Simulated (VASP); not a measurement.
```
CELL_PARAMETERS angstrom
      3.96905     0.00000     0.00000
      0.00000     3.96905     0.00000
      0.00000     0.00000     3.96905
ATOMIC_POSITIONS crystal
  Ti 0.50000 0.50000 0.50000
  Pb 0.00000 0.00000 0.00000
  O  0.50000 0.00000 0.50000
  O  0.00000 0.50000 0.50000
  O  0.50000 0.50000 0.00000
```

Calculation: PBE GGA, VASP's PBE PAW potentials (set 64) (plane waves; VASP). Settings: 400 eV cut-off, 6×6×6 Γ-centred mesh, Gaussian smearing of 0.010 eV, potentials Ti_sv Pb_d O.

At this cut-off the stress carries a Pulay error, which pulls relaxed volumes low.

**Question.** Give the stress tensor in GPa (positive for a compressed cell).

**Answer.** 
```
-5.00   0.00   0.00
 0.00  -5.00   0.00
 0.00   0.00  -5.00
```
The pressure is its mean diagonal, -5.00 GPa.

The structure comes from a computed database's TiPbO3 entry (Pm-3m); how it stands against other phases isn't given here. The cell was not relaxed at this level.
